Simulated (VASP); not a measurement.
A convergence study with VASP on Hf (hcp): one setting is varied, all else stays as given below, so the limit is that of these other settings. Each run relaxes cell and ions from the cell shown. The basis is that of the starting cell, so low cut-offs carry a Pulay error.

```
Hf
1.0
    1.59500    -2.76262     0.00000
    1.59500     2.76262     0.00000
    0.00000     0.00000     5.05000
Hf
2
Direct
  0.33333   0.66667   0.25000
  0.66667   0.33333   0.75000
```

Level of theory: PBEsol GGA, VASP's PBE PAW potentials (set 64) (plane waves; VASP). The tightest run used: 700 eV cut-off, 11×11×6 Γ-centred mesh, first-order Methfessel-Paxton smearing of 0.10 eV, potentials Hf_pv.

```
setting      relaxed volume (Å³/atom)  E (eV/atom)  plane waves
-----------  ------------------------  -----------  -----------
ENCUT = 150                    18.787     -10.7053          196
ENCUT = 200                    21.147     -10.4885          300
ENCUT = 250                    21.430     -10.4997          414
```

### Question
These are the cheaper rows. Estimate the results at ENCUT = 700, and how far the last row shown lies from them.

### Answer

```csv
quantity,tightest run,last row shown is off by
relaxed volume (Å³/atom),21.543,-0.113
E (eV/atom),-10.5010,0.0013
```

The crystal is elemental Hf in the hcp structure.
